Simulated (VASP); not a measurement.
These are PBE GGA, VASP's PBE PAW potentials (set 64) (plane waves; VASP) values and carry that method's errors.

VASP ran on this input.

### POSCAR
```
ZrN(100) slab
1.0
  3.2496309098   0.0000000000   0.0000000000
  0.0000000000   3.2496309098   0.0000000000
  0.0000000000   0.0000000000  33.4340168745
Zr N
8 8
Cart
  0.0000000000   1.6248154549   8.6745894142
  1.6248154549   0.0000000000  10.9724090919
  0.0000000000   1.6248154549  13.2702622036
  1.6248154549   0.0000000000  15.5680818814
  0.0000000000   1.6248154549  17.8659349931
  1.6248154549   0.0000000000  20.1637546709
  0.0000000000   1.6248154549  22.4616077826
  1.6248154549   0.0000000000  24.7594274603
  0.0000000000   1.6248154549  10.9724090919
  1.6248154549   0.0000000000   8.6745894142
  0.0000000000   1.6248154549  15.5680818814
  1.6248154549   0.0000000000  13.2702622036
  0.0000000000   1.6248154549  20.1637546709
  1.6248154549   0.0000000000  17.8659349931
  0.0000000000   1.6248154549  24.7594274603
  1.6248154549   0.0000000000  22.4616077826
```

**KPOINTS**
```
Automatic mesh
0
G
 9 9 1
0 0 0
```

INCAR:
```
# general
SYSTEM =ZrN(100) slab
PREC   =Normal
ENCUT  =450
LREAL  =.FALSE.
LASPH  =.TRUE.

# electronic loop
EDIFF  =1E-5
NELM   =100
NELMIN =4
ALGO   =Normal
LMAXMIX=4

# smearing
ISMEAR =1
SIGMA  =0.1

# functional
GGA    =PE

# ions
IBRION =2
NSW    =50
ISIF   =2
EDIFFG =-0.03

# output
LWAVE  =.TRUE.
LCHARG =.FALSE.

# other
LDIPOL =.TRUE.
IDIPOL =3
DIPOL  =0.5 0.5 0.5
```

POTCAR, in this order: Zr_sv N (PBE.64 set). Program: vasp_std.

Task: What will the output report for the number of irreducible k-points (NKPTS), largest plane-wave count, number of space-group operations, FFT grid (NGX, NGY, NGZ)?

Result: 
| Property | Value |
|---|---|
| number of irreducible k-points (NKPTS) | 15 |
| largest plane-wave count | 7687 |
| number of space-group operations | 16 |
| FFT grid (NGX, NGY, NGZ) | 18 × 18 × 180 |

The cell is a thin slab with vacuum, built from ZrN (rock salt): (100) face.
